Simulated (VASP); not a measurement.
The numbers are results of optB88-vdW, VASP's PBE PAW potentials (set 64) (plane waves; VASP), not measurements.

VASP input:

File KPOINTS:
```
Regular mesh
0
G
9 9 9
```

File POSCAR:
```
Cu3Au
1
    3.7812653219     0.0000000000     0.0000000000
    0.0000000000     3.7812653219     0.0000000000
    0.0000000000     0.0000000000     3.7812653219
Cu Au
3 1
Direct
  0.0000000000   0.5000000000   0.5000000000
  0.5000000000   0.0000000000   0.5000000000
  0.5000000000   0.5000000000   0.0000000000
  0.0000000000   0.0000000000   0.0000000000
```

**INCAR**
```
# general
SYSTEM  =Cu3Au
PREC    =Accurate
ENCUT   =520
LREAL   =F
LASPH   =T

# electronic loop
EDIFF   =1E-7
NELM    =100
ALGO    =Normal
LMAXMIX =6

# smearing
ISMEAR  =-5

# functional
GGA     =BO
LUSE_VDW=T
AGGAC   =0.0
PARAM1  =0.1833333333
PARAM2  =0.22

# ions
ISIF    =2

# output
LWAVE   =F
LCHARG  =T
LORBIT  =11
NEDOS   =601

# other
LEFG    =T
```

POTCAR, in this order: Cu Au (PBE.64 set). Program: vasp_std.

What VASP printed:

OSZICAR:
```
       N       E                     dE             d eps       ncg     rms          rms(c)
DAV:   1     0.366211746765E+03    0.36621E+03   -0.20856E+04  1860   0.271E+03
DAV:   2     0.290296963913E+02   -0.33718E+03   -0.32819E+03  1822   0.444E+02
DAV:   3    -0.406446173838E+01   -0.33094E+02   -0.31673E+02  2194   0.178E+02
DAV:   4    -0.522171313936E+01   -0.11573E+01   -0.11485E+01  2530   0.360E+01
DAV:   5    -0.523455558570E+01   -0.12842E-01   -0.12817E-01  2660   0.320E+00    0.139E+01
DAV:   6    -0.383630504880E+01    0.13983E+01   -0.21579E+01  2072   0.103E+02    0.651E+00
DAV:   7    -0.302230288194E+01    0.81400E+00   -0.53989E+00  2150   0.757E+01    0.440E+00
DAV:   8    -0.300148235521E+01    0.20821E-01   -0.35172E-01  2698   0.832E+00    0.290E+00
DAV:   9    -0.300360929886E+01   -0.21269E-02   -0.26937E-01  2804   0.126E+01    0.196E+00
DAV:  10    -0.297704561134E+01    0.26564E-01   -0.13485E-01  2930   0.100E+01    0.131E-01
DAV:  11    -0.297804463426E+01   -0.99902E-03   -0.12680E-02  2526   0.126E+00    0.173E-01
DAV:  12    -0.297786448198E+01    0.18015E-03   -0.25021E-04  2490   0.178E-01    0.753E-02
DAV:  13    -0.297774444834E+01    0.12003E-03   -0.15361E-04  2678   0.133E-01    0.115E-02
DAV:  14    -0.297773851908E+01    0.59293E-05   -0.18391E-05  2176   0.465E-02    0.644E-03
DAV:  15    -0.297773616662E+01    0.23525E-05   -0.43355E-07  1724   0.110E-02    0.179E-03
DAV:  16    -0.297773888107E+01   -0.27145E-05   -0.10636E-07  1026   0.104E-02    0.697E-04
DAV:  17    -0.297774043556E+01   -0.15545E-05   -0.11036E-07  1084   0.434E-03    0.241E-04
DAV:  18    -0.297774026382E+01    0.17174E-06   -0.42821E-08  1000   0.296E-03    0.223E-04
DAV:  19    -0.297774028180E+01   -0.17985E-07   -0.11505E-08   994   0.194E-03
   1 F= -.29777403E+01 E0= -.29777403E+01  d E =0.000000E+00
```

File OUTCAR:
```
------------------------ aborting loop because EDIFF is reached ----------------------------------------
  FORCE on cell =-STRESS in cart. coord.  units (eV):
  Direction    XX          YY          ZZ          XY          YZ          ZX
  --------------------------------------------------------------------------------------
  Total       -0.0620212     -0.0620212     -0.0620212      0.0000000      0.0000000     -0.0000000
  in kB       -1.8379725     -1.8379725     -1.8379725      0.0000000      0.0000000     -0.0000000
  external PRESSURE =      -1.8379725 kB  Pullay stress =       0.0000000 kB
  volume of cell :       54.06
      direct lattice vectors                 reciprocal lattice vectors
     3.781265322  0.000000000  0.000000000     0.264461738  0.000000000  0.000000000
     0.000000000  3.781265322  0.000000000     0.000000000  0.264461738  0.000000000
     0.000000000  0.000000000  3.781265322     0.000000000  0.000000000  0.264461738
  FREE ENERGIE OF THE ION-ELECTRON SYSTEM (eV)
  ---------------------------------------------------
  free  energy   TOTEN  =        -2.9777402818 eV

  energy  without entropy=       -2.9777402818  energy(sigma->0) =       -2.97774028

 total charge

# of ion       s       p       d       tot
------------------------------------------
    1        0.414   0.328   9.226   9.968
    2        0.414   0.328   9.226   9.968
    3        0.414   0.328   9.226   9.968
    4        0.643   0.450   8.678   9.771
--------------------------------------------------
tot          1.886   1.433  36.357  39.676

 Electric field gradients after diagonalization (V/A^2)
 (convention: |V_zz| > |V_xx| > |V_yy|)
----------------------------------------------------------------------
 ion       V_xx      V_yy      V_zz     asymmetry (V_yy - V_xx)/ V_zz
----------------------------------------------------------------------
   1      -9.802    -9.802    19.603       0.000
   2      -9.802    -9.802    19.603       0.000
   3      -9.802    -9.802    19.603       0.000
   4      -0.000    -0.000     0.000       0.213
```
(Selected blocks of OUTCAR.)

**OUTCAR**
```
 val. band max:        8.0181511485   @ k =   0.2222   0.2222   0.0000

 cond. band min:       7.8098876455   @ k =   0.3333   0.3333   0.0000


 Fermi energy:         7.8363280638

 k-point     1 :       0.0000    0.0000    0.0000
  band No.  band energies     occupation
      1      -1.5845      2.00000
      2       1.5862      2.00000
      3       1.5862      2.00000
      4       2.3498      2.00000
      5       2.3498      2.00000
      6       2.3498      2.00000
      7       3.3439      2.00000
      8       4.6917      2.00000
      9       4.6917      2.00000
     10       4.6917      2.00000
     11       5.5001      2.00000
     12       5.5001      2.00000
     13       6.0658      2.00000
     14       6.0984      2.00000
     15       6.0984      2.00000
     16       6.2095      2.00000
     17       6.2095      2.00000
     18       6.2095      2.00000
     19       6.3428      2.00000
     20       6.3428      2.00000
     21       6.3428      2.00000
     22       9.1621      0.00000
     23       9.1621      0.00000
     24       9.1621      0.00000
     25      13.5633      0.00000
     26      15.0333      0.00000

 k-point     2 :       0.1111    0.0000    0.0000
  band No.  band energies     occupation
      1      -1.4388      2.00000
      2       1.6396      2.00000
      3       1.6548      2.00000
      4       2.3780      2.00000
      5       2.3845      2.00000
      6       2.3845      2.00000
      7       3.3797      2.00000
      8       4.6551      2.00000
      9       4.7196      2.00000
     10       4.7196      2.00000
     11       5.4526      2.00000
     12       5.5170      2.00000
     13       6.0088      2.00000
     14       6.0088      2.00000
     15       6.0236      2.00000
     16       6.0387      2.00000
     17       6.0700      2.00000
     18       6.2046      2.00000
     19       6.2046      2.00000
     20       6.2096      2.00000
     21       6.3426      2.00000
     22       8.3091      0.15587
...
```

For a metal the tetrahedron method with Blöchl corrections gives inexact stress and forces. Unless said otherwise, spin-orbit coupling is left out, though it shifts the bands of the heavy elements here.

The compound is Cu3Au in the L1_2 structure. It was relaxed first.
